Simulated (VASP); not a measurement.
# GaF (F-43m) in VASP: further runs, part 2 of 2

VASP 6.6.1.

### Step 4. Relaxation of cell and atoms, PBEsol

Contents of INCAR:

```
PREC     = Accurate       # precision mode
ENCUT    = 600            # plane-wave cutoff, eV
EDIFF    = 1E-6           # SCF threshold, eV
ISMEAR   = -1             # smearing method
SIGMA    = 0.05           # smearing width, eV
LREAL    = F              # projectors in reciprocal space
LASPH    = T              # aspherical terms in the spheres
NELM     = 80             # most SCF steps
ALGO     = Normal         # electronic algorithm
ISIF     = 3              # what is computed and relaxed
LWAVE    = F              # write WAVECAR
LCHARG   = F              # write CHGCAR
GGA      = PS             # functional
IBRION   = 2              # ionic algorithm
NSW      = 60             # ionic steps
EDIFFG   = -0.01          # ionic threshold
```

Contents of KPOINTS:

```
regular mesh
0
Gamma
  9 9 9
```

Contents of POSCAR:

```
GaF
1.0
    0.0000000000      2.5769602800      2.5769602800
    2.5769602800      0.0000000000      2.5769602800
    2.5769602800      2.5769602800      0.0000000000
Ga F
1 1
Direct
    0.2500000000      0.2500000000      0.2500000000
    0.0000000000      0.0000000000      0.0000000000
```

Potentials or basis: VASP PAW PBE potentials, release 64 (Ga_d, F).

Started as:

```
$ cat potpaw_PBE.64/Ga_d/POTCAR potpaw_PBE.64/F/POTCAR > POTCAR
$ mpirun -np 1 vasp_std > vasp.out
```

OUTCAR:

```text
PREC = Accurate
   ENCUT = 600
   EDIFF = 1E-6
   ISMEAR = -1
   LREAL = F
   LASPH = T
   NELM = 80
   ISIF = 3
   GGA = PS
   IBRION = 2
   NSW = 60
   EDIFFG = -0.01

 ion  position               nearest neighbor table
   1  0.250  0.250  0.250-   2 2.23   2 2.23   2 2.23   2 2.23
   2  0.000  0.000  0.000-   1 2.23   1 2.23   1 2.23   1 2.23

  LATTYP: Found a face centered cubic cell.
 ALAT       =     5.1539205600

  Lattice vectors:

 A1 = (   0.0000000000,   2.5769602800,   2.5769602800)
 A2 = (   2.5769602800,   0.0000000000,   2.5769602800)
 A3 = (   2.5769602800,   2.5769602800,   0.0000000000)

Analysis of symmetry for initial positions (statically):
=====================================================================
 Subroutine PRICEL returns:
 Original cell was already a primitive cell.

 Routine SETGRP: Setting up the symmetry group for a
 face centered cubic supercell.

 Subroutine GETGRP returns: Found 24 space group operations
 (whereof 24 operations were pure point group operations)
 out of a pool of 48 trial point group operations.

The static configuration has the point symmetry T_d .

Analysis of symmetry for dynamics (positions and initial velocities):
=====================================================================
 Subroutine PRICEL returns:
 Original cell was already a primitive cell.

 Routine SETGRP: Setting up the symmetry group for a
 face centered cubic supercell.

 Subroutine GETGRP returns: Found 24 space group operations
 (whereof 24 operations were pure point group operations)
 out of a pool of 48 trial point group operations.

The dynamic configuration has the point symmetry T_d .

 Subroutine INISYM returns: Found 24 space group operations
 (whereof 24 operations are pure point group operations),
 and found     1 'primitive' translations

----------------------------------------------------------------------------------------

                                     Primitive cell

  volume of cell :      34.2258

  direct lattice vectors                    reciprocal lattice vectors
     0.000000000  2.576960280  2.576960280    -0.194027050  0.194027050  0.194027050
     2.576960280  0.000000000  2.576960280     0.194027050 -0.194027050  0.194027050
     2.576960280  2.576960280  0.000000000     0.194027050  0.194027050 -0.194027050

  length of vectors
     3.644372178  3.644372178  3.644372178     0.336064708  0.336064708  0.336064708

  position of ions in fractional coordinates (direct lattice)
     0.250000000  0.250000000  0.250000000
     0.000000000  0.000000000  0.000000000

  ion indices of the primitive-cell ions
   primitive index   ion index
                 1           1
                 2           2

----------------------------------------------------------------------------------------

 KPOINTS: regular mesh

Automatic generation of k-mesh.
 Grid dimensions read from file:
 generate k-points for:    9    9    9

 Generating k-lattice:

  Cartesian coordinates                     Fractional coordinates (reciprocal lattice)
    -0.021558561  0.021558561  0.021558561     0.111111111  0.000000000  0.000000000
     0.021558561 -0.021558561  0.021558561     0.000000000  0.111111111  0.000000000
[... 47 lines left out ...]
   NGXF,Y,Z  is equivalent  to a cutoff of  27.37, 27.37, 27.37 a.u.
 SYSTEM =  unknown system
   PREC   = accura    normal or accurate (medium, high low for compatibility)
   ISTART =      0    job   : 0-new  1-cont  2-samecut
   ICHARG =      2    charge: 1-file 2-atom 10-const
   ISPIN  =      1    spin polarized calculation?
   LNONCOLLINEAR =      F non collinear calculations
   LSORBIT =      F    spin-orbit coupling
   LASPH  =      T    aspherical Exc in radial PAW
   ENCUT  =  600.0 eV  44.10 Ry    6.64 a.u.   7.28  7.28  7.28*2*pi/ulx,y,z
   NELM   =     80;   NELMIN=  2; NELMDL= -5     # of ELM steps
   EDIFF  = 0.1E-05   stopping-criterion for ELM
   LREAL  =      F    real-space projection
   EDIFFG = -.1E-01   stopping-criterion for IOM
   NSW    =     60    number of steps for IOM
   IBRION =      2    ionic relax: 0-MD 1-quasi-New 2-CG
   NFREE  =      1    steps in history (QN), initial steepest desc. (CG)
   ISIF   =      3    stress and relaxation
   ISYM   =      2    0-nonsym 1-usesym 2-fastsym
   POTIM  = 0.5000    time-step for ionic-motion
   TEBEG  =    0.0;   TEEND  =   0.0 temperature during run
   PSTRESS=    0.0 pullay stress
   NELECT =      20.0000    total number of electrons
   NUPDOWN=      -1.0000    fix difference up-down
   EMIN   =  10.00;   EMAX   =-10.00  energy-range for DOS
   EFERMI =   0.00;   METHOD = LEGACY
   ISMEAR =    -1;   SIGMA  =   0.05  broadening in eV -4-tet -1-fermi 0-gaus
   EFERMI_NEDOS =   21; number of points for ismear=-14 and -15
   IALGO  =     38    algorithm
   IMIX   =      4    mixing-type and parameters
     AMIX     =   0.40;   BMIX     =  1.00
     AMIX_MAG =   1.60;   BMIX_MAG =  1.00
  volume/ion in A,a.u.               =      17.11       115.48
  Fermi-wavevector in a.u.,A,eV,Ry     =   1.368675  2.586421 25.487415  1.873272
  Thomas-Fermi vector in A             =   2.494618
   LORBIT       =      0    0 simple, 1 ext, 2 COOP (PROOUT), +10 PAW based schemes
   GGA     = PS    functional components
   LHFCALC =     F    Hartree Fock is set to
   AEXX    =    0.0000 exact exchange contribution
   IVDW    =     0    specifies the selected vdW correction
   LEPSILON=     F    determine dielectric tensor
   LRPA    =     F    only Hartree local field effects (RPA)
 conjugate gradient relaxation of ions
 non-spin polarized calculation
  energy-cutoff  :      600.00
  volume of cell :       34.23
 maximum number of plane-waves:      1158
 NGX is ok and might be reduce to    30
   NGX = 15   NGY = 15   NGZ = 15

--------------------------------------- Ionic step        1  -------------------------------------------

 number of electron      19.9999992 magnetization

 Free energy of the ion-electron system (eV)
  ---------------------------------------------------
  ext. energy  EPLUGINS =         0.00000000
  ---------------------------------------------------
  free energy    TOTEN  =        -7.62868829 eV

  energy without entropy =       -7.62868334  energy(sigma->0) =       -7.62868581

------------------------ aborting loop because EDIFF is reached ----------------------------------------

  FORCE on cell =-STRESS in cart. coord.  units (eV):
  Direction    XX          YY          ZZ          XY          YZ          ZX
  --------------------------------------------------------------------------------------
  -------------------------------------------------------------------------------------
  Total        2.2928499      2.2928499      2.2928499      0.0000000     -0.0000000      0.0000000
  in kB      107.3329414    107.3329414    107.3329414      0.0000000     -0.0000000      0.0000000
  external PRESSURE =     107.3329414 kB  Pullay stress =       0.0000000 kB
[... 203 lines left out ...]
--------------------------------------- Ionic step        7  -------------------------------------------

 number of electron      20.0000010 magnetization

 Free energy of the ion-electron system (eV)
  ---------------------------------------------------
  ext. energy  EPLUGINS =         0.00000000
  ---------------------------------------------------
  free energy    TOTEN  =        -7.86390063 eV

  energy without entropy =       -7.86390063  energy(sigma->0) =       -7.86390063

 E-fermi :   1.5911     XC(G=0):  -8.6020

 val. band max:        0.5800053206   @ k =  -0.4444   0.4444   0.0000
 cond. band min:       2.5811304055   @ k =  -0.4444   0.4444   0.0000
 fundamental gap:      2.0011250849
 Fermi energy:         1.5910765766

 k-point     1 :       0.0000    0.0000    0.0000
  band No.  band energies     occupation
      1     -21.7473      2.00000
      2     -13.0212      2.00000
      3     -13.0212      2.00000
      4     -13.0212      2.00000
      5     -12.9855      2.00000
      6     -12.9855      2.00000
      7      -3.7431      2.00000
      8      -3.2597      2.00000
      9      -3.2597      2.00000
     10      -3.2597      2.00000
     11       7.1415      0.00000
     12       7.1415      0.00000
     13       7.1415      0.00000
     14      10.6990      0.00000
[... 377 lines left out ...]
      1     -21.6716      2.00000
      2     -13.0060      2.00000
      3     -12.9806      2.00000
      4     -12.9806      2.00000
      5     -12.9740      2.00000
      6     -12.9679      2.00000
      7      -5.1451      2.00000
      8      -3.7188      2.00000
      9      -3.7188      2.00000
     10       0.4138      2.00000
     11       2.5857      0.00000
     12       6.7142      0.00000
     13       6.7142      0.00000
     14       7.8795      0.00000

 [... further k-points ...]
[... 5 lines left out ...]
  --------------------------------------------------------------------------------------
  -------------------------------------------------------------------------------------
  Total        0.0178461      0.0178461      0.0178461      0.0000000      0.0000000     -0.0000000
  in kB        0.6736057      0.6736057      0.6736057      0.0000000      0.0000000     -0.0000000
  external PRESSURE =       0.6736057 kB  Pullay stress =       0.0000000 kB
[... 17 lines left out ...]
  FREE ENERGIE OF THE ION-ELECTRON SYSTEM (eV)
  ---------------------------------------------------
  free  energy   TOTEN  =        -7.8639006349 eV

  energy  without entropy=       -7.8639006346  energy(sigma->0) =       -7.86390063

 reached required accuracy - stopping structural energy minimisation
```

It took 40 s on 1 thread of Intel Xeon 6975P-C (Granite Rapids), shared host; peak memory 0.18 GiB.

What came out:

* Free energy: -7.8639 eV
* Relaxed volume: 21.22 Å³/atom
* Relaxed cell: a = 3.916 Å, b = 3.916 Å, c = 3.916 Å, α = 60.00°, β = 60.00°, γ = 60.00°
* Space group after relaxing (to 0.05 Å): F-43m (No. 216)
* Energy gained by relaxing: 117.6 meV/atom
* Ionic steps: 7
* Pressure after relaxing: 0.1 GPa
* Band gap on the k mesh: 2.00 eV, direct

Step by step:
```
step  energy change (eV)  largest force (eV/Å)  pressure (GPa)  volume (Å³)
   1              0.0000                0.0000           10.73        34.23
   2             -0.2208                0.0000            2.06        40.22
   3             -0.2343                0.0000           -0.40        43.21
   4             -0.2352                0.0000           -0.14        42.69
   5             -0.2352                0.0000            0.17        42.44
   6             -0.2352                0.0000            0.10        42.44
   7             -0.2352                0.0000            0.07        42.45
```

Final structure:
```
CELL_PARAMETERS angstrom
0.00000 2.76868 2.76868
2.76868 0.00000 2.76868
2.76868 2.76868 0.00000
ATOMIC_POSITIONS crystal
Ga 0.25000 0.25000 0.25000
F 0.00000 0.00000 0.00000
```

Levels at points of the mesh, in eV from the valence-band top:
```tsv
k point	band 7	band 8	band 9	band 10	band 11	band 12	band 13	band 14
(0.00, 0.00, 0.00)	-4.32	-3.84	-3.84	-3.84	6.56	6.56	6.56	10.12
```

Caveat: the volume moved by over 15 % at a fixed basis, so the end points are rough; the PAW data sets were made with another functional, which shifts forces and pressure a little; an odd mesh through Γ misses points on the zone boundary, where band edges often lie.

### Step 5. Relaxation of cell and atoms, r2SCAN

Contents of INCAR:

```
SYSTEM = GaF
PREC = Accurate
ENCUT = 600
EDIFF = 1E-6
ISMEAR = 0
SIGMA = 0.05
LREAL = .False.
LASPH = .True.
NELM = 60
ALGO = Normal
ISIF = 3
LWAVE = .False.
LCHARG = .False.
METAGGA = R2SCAN
LMIXTAU = .True.
IBRION = 2
NSW = 40
EDIFFG = -0.005
```

Contents of KPOINTS:

```
regular mesh
0
Gamma
  9 9 9
  0 0 0
```

POSCAR is that of step 4.

Started as:

```
$ cat potpaw_PBE.64/Ga_d/POTCAR potpaw_PBE.64/F/POTCAR > POTCAR
$ mpirun -np 1 vasp_std > vasp.out
```

It took 13 min on 1 thread of Intel Xeon Platinum 8488C (Sapphire Rapids), shared host; peak memory 0.19 GiB.

Results (log left out):

- Free energy: -17.1825 eV
- Relaxed volume: 21.77 Å³/atom
- Relaxed cell: a = 3.949 Å, b = 3.949 Å, c = 3.949 Å, α = 60.00°, β = 60.00°, γ = 60.00°
- Space group after relaxing (to 0.05 Å): F-43m (No. 216)
- Energy gained by relaxing: 145.0 meV/atom
- Ionic steps: 20
- Pressure after relaxing: 0.0 GPa
- Band gap on the k mesh: 2.37 eV, indirect (least direct gap 2.38 eV)

Step by step:
| step | energy change (eV) | largest force (eV/Å) | pressure (GPa) | volume (Å³) |
| --- | --- | --- | --- | --- |
| 1 | 0.0000 | 0.0000 | 12.25 | 34.23 |
| 2 | -0.2759 | 0.0000 | 1.98 | 41.12 |
| 3 | -0.2888 | 0.0000 | -0.53 | 44.25 |
| 4 | -0.2901 | 0.0000 | -0.04 | 43.53 |
| 5 | -0.2900 | 0.0000 | 0.11 | 43.33 |
| 6 | -0.2900 | 0.0000 | 0.14 | 43.33 |
| 7 | -0.2900 | 0.0000 | 0.14 | 43.34 |
| 8 | -0.2900 | 0.0000 | 0.11 | 43.34 |
| 9 | -0.2900 | 0.0000 | 0.12 | 43.34 |
| 10 | -0.2900 | 0.0000 | 0.12 | 43.34 |
| 11 | -0.2900 | 0.0000 | 0.12 | 43.34 |
| 12 | -0.2900 | 0.0000 | 0.12 | 43.34 |
| 13 | -0.2900 | 0.0000 | 0.13 | 43.34 |
| 14 | -0.2900 | 0.0000 | 0.13 | 43.34 |
| 15 | -0.2900 | 0.0000 | 0.13 | 43.34 |
| 16 | -0.2900 | 0.0000 | 0.10 | 43.35 |
| 17 | -0.2900 | 0.0000 | 0.08 | 43.36 |
| 18 | -0.2900 | 0.0000 | 0.08 | 43.39 |
| 19 | -0.2901 | 0.0000 | 0.04 | 43.44 |
| 20 | -0.2901 | 0.0000 | -0.04 | 43.54 |

Final structure:
```xyz
2
Lattice="0.0000 2.7921 2.7921 2.7921 0.0000 2.7921 2.7921 2.7921 0.0000" Properties=species:S:1:pos:R:3 pbc="T T T"
Ga    1.3961    1.3961    1.3961
F     5.5843    2.7921    2.7921
```

Levels at points of the mesh, in eV from the valence-band top:
| k point | band 8 | band 9 | band 10 | band 11 | band 12 | band 13 |
| --- | --- | --- | --- | --- | --- | --- |
| (0.00, 0.00, 0.00) | -3.89 | -3.89 | -3.89 | 6.90 | 6.90 | 6.90 |

Caveat: the volume moved by over 15 % at a fixed basis, so the end points are rough; the PAW data sets were made with another functional, which shifts forces and pressure a little; an odd mesh through Γ misses points on the zone boundary, where band edges often lie.

### Step 6. For comparison

An earlier run on the cell as given: functional PBE; potentials or basis VASP PAW PBE potentials, release 64 (Ga_d, F); cutoff 520 eV; k mesh 9 × 9 × 9; occupations fermi-dirac, width 0.05 eV; no spin polarisation.

- Pressure: 14.5 GPa
- Band gap on the k mesh: 1.01 eV, direct

### Step 7. Overview

```csv
task,level,potentials or basis,cell,cutoff (eV),smearing,gap on the mesh (eV),pressure (GPa),relaxed volume (Å³/atom)
relaxation of cell and atoms,PBE,"VASP PAW PBE potentials, release 64 (Ga_d, F)",relaxed,600,fermi-dirac 0.05 eV,2.38,0.1,22.79
relaxation of cell and atoms,LDA,"VASP PAW LDA potentials, release 64 (Ga_d, F)",relaxed,600,fermi-dirac 0.05 eV,1.78,0.0,20.10
relaxation of cell and atoms,PBEsol,"VASP PAW PBE potentials, release 64 (Ga_d, F)",relaxed,600,fermi-dirac 0.05 eV,2.00,0.1,21.22
relaxation of cell and atoms,r2SCAN,"VASP PAW PBE potentials, release 64 (Ga_d, F)",relaxed,600,gaussian 0.05 eV,2.37,0.0,21.77
single point,PBE,"VASP PAW PBE potentials, release 64 (Ga_d, F)",as given,520,fermi-dirac 0.05 eV,1.01,14.5,-
```

Alike in all rows: no spin polarisation; k mesh 9 × 9 × 9.

Caveats: an odd mesh through Γ misses points on the zone boundary, where band edges often lie; the volume moved by over 15 % at a fixed basis, so the end points are rough (some runs); the PAW data sets were made with another functional, which shifts forces and pressure a little (some runs).

Total energies depend on the potentials used, so only differences within one code and one set of settings carry meaning.
